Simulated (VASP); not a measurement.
# AlN in VASP: how settings move the PBE single point, part 2 of 2

VASP 6.6.1, plane waves, PAW; reference level PBE.

## Step 4: Try 2

INCAR

```
ENCUT = 520.000000
EDIFF = 1.00e-07
GGA = PE
PREC = Accurate
IBRION = -1
ISIF = 2
NBANDS = 16
NSW = 0
LASPH = .TRUE.
LCHARG = .FALSE.
LWAVE = .FALSE.
LREAL = .FALSE.
ISMEAR = -4
SIGMA = 0.05
NELM = 50
```

KPOINTS

```
KPOINTS created by Atomic Simulation Environment
0
Gamma
12 12 6
0 0 0
```

POSCAR

```
Al N
 1.0000000000000000
     3.1066937601619840    0.0000000000286508   -0.0000000000000000
    -1.5533468801058046    2.6904757180645529    0.0000000000000000
    -0.0000000000000000   -0.0000000000000000    4.9785915519235582
 Al  N
   2   2
Cartesian
 -0.0000000000165415  1.7936504787192520 -0.0164068123511574
  1.5533468800727215  0.8968252393739514  2.4728889636106222
 -0.0000000000165415  1.7936504787192520  1.8833786443224920
  1.5533468800727215  0.8968252393739514  4.3726744202842713
```

Started as:

```sh
mpirun -np 1 vasp_std
```

Standard output, without the iteration lines:

```text
POSCAR found type information on POSCAR AlN
 POSCAR found :  2 types and       4 ions
 LDA part: xc-table for (Slater+PW92), standard interpolation
 POSCAR, INCAR and KPOINTS ok, starting setup
 FFT: planning ... GRIDC
 FFT: planning ... GRID_SOFT
 FFT: planning ... GRID
 WAVECAR not read
 entering main loop
```

OSZICAR:

```text
N       E                     dE             d eps       ncg     rms          rms(c)
DAV:   1     0.410274843913E+02    0.41027E+02   -0.73408E+03  2440   0.899E+02
DAV:   2    -0.310249060211E+02   -0.72052E+02   -0.66533E+02  3416   0.187E+02
DAV:   3    -0.345093419150E+02   -0.34844E+01   -0.34740E+01  3008   0.425E+01
DAV:   4    -0.345303938910E+02   -0.21052E-01   -0.21051E-01  3024   0.373E+00
DAV:   5    -0.345306731976E+02   -0.27931E-03   -0.27931E-03  3088   0.430E-01    0.122E+01
DAV:   6    -0.297563289604E+02    0.47743E+01   -0.10670E+01  2904   0.237E+01    0.417E+00
DAV:   7    -0.297796232412E+02   -0.23294E-01   -0.68393E-01  2600   0.582E+00    0.296E+00
DAV:   8    -0.297723391292E+02    0.72841E-02   -0.60133E-02  2728   0.225E+00    0.591E-01
DAV:   9    -0.297673108672E+02    0.50283E-02   -0.12225E-02  3240   0.817E-01    0.246E-01
DAV:  10    -0.297679328175E+02   -0.62195E-03   -0.22657E-03  2664   0.299E-01    0.132E-01
DAV:  11    -0.297678515640E+02    0.81254E-04   -0.17575E-04  2848   0.102E-01    0.328E-02
DAV:  12    -0.297678546342E+02   -0.30702E-05   -0.11633E-05  2800   0.272E-02    0.724E-03
DAV:  13    -0.297678544550E+02    0.17916E-06   -0.41658E-06  2808   0.158E-02    0.551E-03
DAV:  14    -0.297678544589E+02   -0.39017E-08   -0.32300E-07  2808   0.483E-03
   1 F= -.29767854E+02 E0= -.29767854E+02  d E =0.000000E+00
```

OUTCAR, selected sections:

```text
k-points           NKPTS =     76   k-points in BZ     NKDIM =     76   number of bands    NBANDS=     16

   NELECT =      16.0000    total number of electrons

   dimension x,y,z NGX =    24 NGY =   24 NGZ =   40
   dimension x,y,z NGXF=    48 NGYF=   48 NGZF=   80

  energy-cutoff  :      520.00
  volume of cell :       41.61
      direct lattice vectors                 reciprocal lattice vectors
     3.106693760  0.000000000  0.000000000     0.321885605  0.185840741  0.000000000
    -1.553346880  2.690475718  0.000000000    -0.000000000  0.371681481  0.000000000
     0.000000000  0.000000000  4.978591552     0.000000000  0.000000000  0.200860020

 k-points in reciprocal lattice and weights: KPOINTS created by Atomic Simulation Env
   0.00000000  0.00000000  0.00000000       0.001
   0.08333333  0.00000000  0.00000000       0.007
   0.16666667 -0.00000000  0.00000000       0.007
   0.25000000 -0.00000000  0.00000000       0.007
   0.33333333 -0.00000000  0.00000000       0.007
   0.41666667  0.00000000  0.00000000       0.007
   0.50000000 -0.00000000  0.00000000       0.003
   0.08333333  0.08333333  0.00000000       0.007
[... 68 more k-points ...]

 E-fermi :   6.2534

 k-point     1 :       0.0000    0.0000    0.0000
  band No.  band energies     occupation
      1      -9.0209      2.00000
      2      -6.8663      2.00000
      3       0.1767      2.00000
      4       5.3266      2.00000
      5       5.3266      2.00000
      6       5.9755      2.00000
      7       5.9755      2.00000
      8       6.1858      2.00000
      9      10.4292      0.00000
     10      12.8892      0.00000
     11      16.8282      0.00000
     12      17.3750      0.00000
     13      17.3750      0.00000
     14      19.3133      0.00000
     15      19.3681      0.00000
     16      19.3681      0.00000

 k-point     2 :       0.0833    0.0000    0.0000
  band No.  band energies     occupation
      1      -8.9319      2.00000
      2      -6.8156      2.00000
      3       0.2824      2.00000
      4       4.9134      2.00000
      5       5.2094      2.00000
      6       5.5632      2.00000
      7       5.9625      2.00000
      8       6.1479      2.00000
      9      10.8464      0.00000
     10      13.2576      0.00000
     11      16.4574      0.00000
     12      16.7636      0.00000
     13      17.6329      0.00000
     14      19.0520      0.00000
     15      19.4001      0.00000
     16      19.4403      0.00000

 k-point     3 :       0.1667   -0.0000    0.0000
  band No.  band energies     occupation
      1      -8.6726      2.00000
      2      -6.6771      2.00000
      3       0.5942      2.00000
      4       3.9054      2.00000
      5       4.6877      2.00000
      6       4.9341      2.00000
      7       5.8955      2.00000
      8       6.0140      2.00000
      9      11.7005      0.00000
     10      13.9464      0.00000
     11      15.3916      0.00000
     12      15.9964      0.00000
     13      18.3238      0.00000
     14      18.5762      0.00000
     15      18.5793      0.00000
     16      19.0132      0.00000

[... the tables of k-points 4 to 76 left out ...]

  Total        1.1527388      1.1527388      1.1145309      0.0000000     -0.0000000      0.0000000
  in kB       44.3820616     44.3820616     42.9110046      0.0000000     -0.0000000      0.0000000
  external PRESSURE =      43.8917092 kB  Pullay stress =       0.0000000 kB

 POSITION                                       TOTAL-FORCE (eV/Angst)
 -----------------------------------------------------------------------------------
     -0.00000      1.79365      4.96218         0.000000     -0.000000     -0.009030
      1.55335      0.89683      2.47289        -0.000000     -0.000000     -0.009030
     -0.00000      1.79365      1.88338        -0.000000     -0.000000      0.009030
      1.55335      0.89683      4.37267         0.000000      0.000000      0.009030
 -----------------------------------------------------------------------------------
    total drift:                               -0.000000     -0.000000     -0.000954

  FREE ENERGIE OF THE ION-ELECTRON SYSTEM (eV)
  ---------------------------------------------------
  free  energy   TOTEN  =       -29.7678544589 eV

  energy  without entropy=      -29.7678544589  energy(sigma->0) =      -29.76785446
```

Wall time 34 s (1 MPI rank of Intel Xeon Platinum 8488C, shared host); peak memory 0.18 GiB.

Changed: ISMEAR = -4, SIGMA = 0.05, NELM = 50. VASP runs to the end. Against the reference the energy moves by less than 0.1 meV/atom.

## Step 5: Try 3

INCAR

```
ENCUT = 520.000000
SIGMA = 0.020000
GGA = PE
PREC = Accurate
IBRION = -1
ISIF = 2
ISMEAR = -1
NBANDS = 16
NSW = 0
LASPH = .TRUE.
LCHARG = .FALSE.
LWAVE = .FALSE.
LREAL = .FALSE.
EDIFF = 1e-06
LMAXMIX = 4
NELM = 96
```

KPOINTS

```
KPOINTS created by Atomic Simulation Environment
0
Gamma
12 12 6
0 0 0
```

POSCAR

```
Al N
 1.0000000000000000
     3.1066937601619840    0.0000000000286508   -0.0000000000000000
    -1.5533468801058046    2.6904757180645529    0.0000000000000000
    -0.0000000000000000   -0.0000000000000000    4.9785915519235582
 Al  N
   2   2
Cartesian
 -0.0000000000165415  1.7936504787192520 -0.0164068123511574
  1.5533468800727215  0.8968252393739514  2.4728889636106222
 -0.0000000000165415  1.7936504787192520  1.8833786443224920
  1.5533468800727215  0.8968252393739514  4.3726744202842713
```

Started as:

```sh
mpirun -np 1 vasp_std
```

Standard output, without the iteration lines:

```text
POSCAR found type information on POSCAR AlN
 POSCAR found :  2 types and       4 ions
 LDA part: xc-table for (Slater+PW92), standard interpolation
 POSCAR, INCAR and KPOINTS ok, starting setup
 FFT: planning ... GRIDC
 FFT: planning ... GRID_SOFT
 FFT: planning ... GRID
 WAVECAR not read
 entering main loop
```

OSZICAR:

```text
N       E                     dE             d eps       ncg     rms          rms(c)
DAV:   1     0.408892575289E+02    0.40889E+02   -0.73408E+03  2440   0.899E+02
DAV:   2    -0.310249060212E+02   -0.71914E+02   -0.65843E+02  3416   0.187E+02
DAV:   3    -0.345093419150E+02   -0.34844E+01   -0.34740E+01  3008   0.425E+01
DAV:   4    -0.345303938910E+02   -0.21052E-01   -0.21051E-01  3024   0.373E+00
DAV:   5    -0.345306731976E+02   -0.27931E-03   -0.27931E-03  3088   0.430E-01    0.122E+01
DAV:   6    -0.297563289605E+02    0.47743E+01   -0.10670E+01  2904   0.237E+01    0.417E+00
DAV:   7    -0.297796232416E+02   -0.23294E-01   -0.68393E-01  2600   0.582E+00    0.296E+00
DAV:   8    -0.297723391292E+02    0.72841E-02   -0.60133E-02  2728   0.225E+00    0.591E-01
DAV:   9    -0.297673108673E+02    0.50283E-02   -0.12225E-02  3240   0.817E-01    0.246E-01
DAV:  10    -0.297679328177E+02   -0.62195E-03   -0.22657E-03  2664   0.299E-01    0.132E-01
DAV:  11    -0.297678515640E+02    0.81254E-04   -0.17575E-04  2848   0.102E-01    0.328E-02
DAV:  12    -0.297678546343E+02   -0.30702E-05   -0.11633E-05  2800   0.272E-02    0.724E-03
DAV:  13    -0.297678544551E+02    0.17914E-06   -0.41658E-06  2808   0.158E-02
   1 F= -.29767854E+02 E0= -.29767854E+02  d E =-.559353E-11
```

OUTCAR, selected sections:

```text
k-points           NKPTS =     76   k-points in BZ     NKDIM =     76   number of bands    NBANDS=     16

   NELECT =      16.0000    total number of electrons

   dimension x,y,z NGX =    24 NGY =   24 NGZ =   40
   dimension x,y,z NGXF=    48 NGYF=   48 NGZF=   80

  energy-cutoff  :      520.00
  volume of cell :       41.61
      direct lattice vectors                 reciprocal lattice vectors
     3.106693760  0.000000000  0.000000000     0.321885605  0.185840741  0.000000000
    -1.553346880  2.690475718  0.000000000    -0.000000000  0.371681481  0.000000000
     0.000000000  0.000000000  4.978591552     0.000000000  0.000000000  0.200860020

 k-points in reciprocal lattice and weights: KPOINTS created by Atomic Simulation Env
   0.00000000  0.00000000  0.00000000       0.001
   0.08333333  0.00000000  0.00000000       0.007
   0.16666667 -0.00000000  0.00000000       0.007
   0.25000000 -0.00000000  0.00000000       0.007
   0.33333333 -0.00000000  0.00000000       0.007
   0.41666667  0.00000000  0.00000000       0.007
   0.50000000 -0.00000000  0.00000000       0.003
   0.08333333  0.08333333  0.00000000       0.007
[... 68 more k-points ...]

 E-fermi :   6.5786

 k-point     1 :       0.0000    0.0000    0.0000
  band No.  band energies     occupation
      1      -9.0210      2.00000
      2      -6.8665      2.00000
      3       0.1766      2.00000
      4       5.3264      2.00000
      5       5.3264      2.00000
      6       5.9753      2.00000
      7       5.9753      2.00000
      8       6.1856      2.00000
      9      10.4292      0.00000
     10      12.8892      0.00000
     11      16.8281      0.00000
     12      17.3751      0.00000
     13      17.3751      0.00000
     14      19.3133      0.00000
     15      19.3682      0.00000
     16      19.3682      0.00000

 k-point     2 :       0.0833    0.0000    0.0000
  band No.  band energies     occupation
      1      -8.9321      2.00000
      2      -6.8158      2.00000
      3       0.2824      2.00000
      4       4.9132      2.00000
      5       5.2092      2.00000
      6       5.5630      2.00000
      7       5.9623      2.00000
      8       6.1477      2.00000
      9      10.8463      0.00000
     10      13.2576      0.00000
     11      16.4573      0.00000
     12      16.7637      0.00000
     13      17.6330      0.00000
     14      19.0520      0.00000
     15      19.4001      0.00000
     16      19.4403      0.00000

 k-point     3 :       0.1667   -0.0000    0.0000
  band No.  band energies     occupation
      1      -8.6727      2.00000
      2      -6.6773      2.00000
      3       0.5941      2.00000
      4       3.9053      2.00000
      5       4.6875      2.00000
      6       4.9339      2.00000
      7       5.8953      2.00000
      8       6.0138      2.00000
      9      11.7004      0.00000
     10      13.9464      0.00000
     11      15.3916      0.00000
     12      15.9965      0.00000
     13      18.3239      0.00000
     14      18.5763      0.00000
     15      18.5793      0.00000
     16      19.0133      0.00000

[... the tables of k-points 4 to 76 left out ...]

  Total        1.1552420      1.1552420      1.1170354     -0.0000000     -0.0000000     -0.0000000
  in kB       44.4784374     44.4784374     43.0074291     -0.0000000     -0.0000000     -0.0000000
  external PRESSURE =      43.9881013 kB  Pullay stress =       0.0000000 kB

 POSITION                                       TOTAL-FORCE (eV/Angst)
 -----------------------------------------------------------------------------------
     -0.00000      1.79365      4.96218         0.000000     -0.000000     -0.009041
      1.55335      0.89683      2.47289        -0.000000      0.000000     -0.009041
     -0.00000      1.79365      1.88338         0.000000     -0.000000      0.009041
      1.55335      0.89683      4.37267         0.000000      0.000000      0.009041
 -----------------------------------------------------------------------------------
    total drift:                               -0.000000     -0.000000     -0.000984

  FREE ENERGIE OF THE ION-ELECTRON SYSTEM (eV)
  ---------------------------------------------------
  free  energy   TOTEN  =       -29.7678544551 eV

  energy  without entropy=      -29.7678544551  energy(sigma->0) =      -29.76785446
```

It took 37 s on 1 MPI rank of Intel Xeon Platinum 8488C, shared host; peak memory 0.18 GiB.

Changed: EDIFF = 1e-06, LMAXMIX = 4, NELM = 96. The run ends normally. Against the reference the energy moves by less than 0.1 meV/atom.

## Step 6: All runs together

What follows sums up all 2 parts.

| run | changed | ending | energy change (meV/atom) | pressure (GPa) | gap on the mesh (eV; negative: overlap) | electronic steps | time | usable |
| --- | --- | --- | --- | --- | --- | --- | --- | --- |
| ref. | – | converged | 0 | 4.4 | 4.24 | 14 | 36 s | yes |
| 1 | ENCUT = 450, NELM = 66, mesh 4×4×2 | converged | 6.3 | 3.6 | 4.24 | 14 | 5.1 s | no |
| 2 | ISMEAR = -4, SIGMA = 0.05, NELM = 50 | converged | 0.0 | 4.4 | 4.24 | 14 | 34 s | yes |
| 3 | EDIFF = 1e-06, LMAXMIX = 4, NELM = 96 | converged | 0.0 | 4.4 | 4.24 | 13 | 37 s | yes |

What this shows: Of 3 altered inputs, 1 ended normally on a faulty or unsound input, 2 gave usable results.
